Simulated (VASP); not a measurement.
All values below come from PBE GGA, VASP's PBE PAW potentials (set 64) (plane waves; VASP).

A VASP calculation is set up with these files.

KPOINTS:
```
Automatic mesh
0
Gamma
14 14 2
0 0 0
```

POSCAR:
```
Al, (111) planes slid
1
    2.8637820000     0.0000000000     0.0000000000
   -1.4318910000     2.4801080000     0.0000000000
   -1.2529050000    -0.7233650000    21.0444170000
Al
9
Direct
  0.0000580000   0.0000290000   0.0001000000
  0.7315400000   0.3657700000   0.1112110000
  0.4630210000   0.7315110000   0.2223220000
  1.1945030000   1.0972510000   0.3334330000
  0.9259840000   0.4629920000   0.4445440000
  0.6574660000   0.8287330000   0.5556560000
  1.3889470000   1.1944740000   0.6667670000
  1.1204290000   0.5602140000   0.7778780000
  0.8519100000   0.9259550000   0.8889890000
```

INCAR:
```
# general
SYSTEM   =  Al, (111) planes slid
PREC     =  Normal
ENCUT    =  400
LREAL    =  Auto
LASPH    =  .TRUE.
SYMPREC  =  1E-4

# electronic loop
EDIFF    =  1E-5
NELM     =  100
NELMIN   =  4
ALGO     =  Normal

# smearing
ISMEAR   =  1
SIGMA    =  0.1

# functional
GGA      =  PE

# ions
IBRION   =  2
NSW      =  0
ISIF     =  2
EDIFFG   =  -0.03

# output
LWAVE    =  .TRUE.
LCHARG   =  .FALSE.
```

POTCAR, in this order: Al (PBE.64 set). Program: vasp_std.

Output of the run:

File OUTCAR:
```
 ion  position               nearest neighbor table
   1  0.000  0.000  0.000-   9 2.35   2 2.86   2 2.86   2 2.86
   2  0.732  0.366  0.111-   3 2.86   1 2.86   1 2.86   3 2.86   1 2.86   3 2.86
   3  0.463  0.732  0.222-   4 2.86   2 2.86   2 2.86   4 2.86   2 2.86   4 2.86
   4  0.195  0.097  0.333-   3 2.86   5 2.86   5 2.86   3 2.86   5 2.86   3 2.86
   5  0.926  0.463  0.445-   4 2.86   4 2.86   4 2.86   6 2.86   6 2.86   6 2.86
   6  0.657  0.829  0.556-   7 2.86   7 2.86   7 2.86   5 2.86   5 2.86   5 2.86
   7  0.389  0.194  0.667-   8 2.86   6 2.86   6 2.86   8 2.86   6 2.86   8 2.86
   8  0.120  0.560  0.778-   7 2.86   9 2.86   9 2.86   7 2.86   9 2.86   7 2.86
   9  0.852  0.926  0.889-   1 2.35   8 2.86   8 2.86   8 2.86
  LATTYP: Found a base centered monoclinic cell.
 ALAT       =     4.9602159444
 B/A-ratio  =     0.5773502735
 C/A-ratio  =     4.2526550124
 COS(beta)  =    -0.0685846249
 Subroutine PRICEL returns:
 Original cell was already a primitive cell.
 Subroutine GETGRP returns: Found  4 space group operations
The static configuration has the point symmetry C_1h.
 The point group associated with its full space group is C_2h.
The dynamic configuration has the point symmetry C_1h.
 Subroutine INISYM returns: Found  4 space group operations
 Subroutine IBZKPT returns following result:
 Found    114 irreducible k-points:

...
```

File OSZICAR:
```
       N       E                     dE             d eps       ncg     rms          rms(c)
DAV:   1     0.283219987081E+02    0.28322E+02   -0.78784E+03  4104   0.925E+02
DAV:   2    -0.305514697650E+02   -0.58873E+02   -0.56986E+02  5384   0.126E+02
DAV:   3    -0.332867177631E+02   -0.27352E+01   -0.25710E+01  5444   0.228E+01
DAV:   4    -0.333821312874E+02   -0.95414E-01   -0.93136E-01  5346   0.329E+00
DAV:   5    -0.333888179840E+02   -0.66867E-02   -0.64897E-02  5356   0.464E-01    0.395E+00
DAV:   6    -0.333035105093E+02    0.85307E-01   -0.49067E-01  5516   0.296E+00    0.239E+00
DAV:   7    -0.337412719698E+02   -0.43776E+00   -0.57430E+00  5190   0.943E+00    0.228E+00
DAV:   8    -0.331682298811E+02    0.57304E+00   -0.34295E+00  5310   0.730E+00    0.247E-01
DAV:   9    -0.331820243683E+02   -0.13794E-01   -0.17014E-01  5084   0.184E+00    0.357E-01
DAV:  10    -0.331826125848E+02   -0.58822E-03   -0.11757E-02  5070   0.394E-01    0.305E-01
DAV:  11    -0.331823589183E+02    0.25367E-03   -0.25919E-03  5342   0.140E-01    0.228E-01
DAV:  12    -0.331819850591E+02    0.37386E-03   -0.18523E-03  5526   0.173E-01    0.396E-02
DAV:  13    -0.331819829055E+02    0.21536E-05   -0.33614E-04  5488   0.879E-02    0.442E-02
DAV:  14    -0.331819886216E+02   -0.57160E-05   -0.50852E-05  2724   0.214E-02
   1 F= -.33181989E+02 E0= -.33181634E+02  d E =-.106240E-02
```

**OUTCAR**
```
------------------------ aborting loop because EDIFF is reached ----------------------------------------
  FORCE on cell =-STRESS in cart. coord.  units (eV):
  Direction    XX          YY          ZZ          XY          YZ          ZX
  --------------------------------------------------------------------------------------
  Total       -0.1714554     -0.3765182      4.0582861      0.1775895      0.2725136      0.4720073
  in kB       -1.8378684     -4.0359806     43.5016569      1.9036210      2.9211324      5.0595492
  external PRESSURE =      12.5426026 kB  Pullay stress =       0.0000000 kB
  volume of cell :      149.47
      direct lattice vectors                 reciprocal lattice vectors
     2.863782000  0.000000000  0.000000000     0.349188590  0.201604124  0.027719157
    -1.431891000  2.480108000  0.000000000     0.000000000  0.403208247  0.013859578
    -1.252905000 -0.723365000 21.044417000     0.000000000  0.000000000  0.047518541
 POSITION                                       TOTAL-FORCE (eV/Angst)
 -----------------------------------------------------------------------------------
     -0.00000     -0.00000      0.00210         0.213228      0.123107      2.057268
      1.43189      0.82670      2.34037        -0.008971     -0.005180      0.001525
     -0.00000      1.65341      4.67864        -0.002256     -0.001303      0.001902
      0.00000     -0.00000      7.01690         0.002353      0.001359      0.013175
      1.43189      0.82670      9.35517        -0.000000      0.000000      0.000000
     -0.00000      1.65341     11.69346        -0.002353     -0.001359     -0.013175
     -0.00000      0.00000     14.03172         0.002256      0.001303     -0.001902
     -1.43189      0.82670     16.36999         0.008971      0.005180     -0.001525
     -0.00000      1.65340     18.70826        -0.213228     -0.123107     -2.057268
 -----------------------------------------------------------------------------------
    total drift:                                0.000127      0.000073     -0.000163
  FREE ENERGIE OF THE ION-ELECTRON SYSTEM (eV)
  ---------------------------------------------------
  free  energy   TOTEN  =       -33.1819886216 eV

  energy  without entropy=      -33.1809262223  energy(sigma->0) =      -33.18163449
```
(Selected blocks of OUTCAR.)

The cell is a supercell, built from Al (fcc). VASP warned that the highest band is occupied, so more bands are needed.
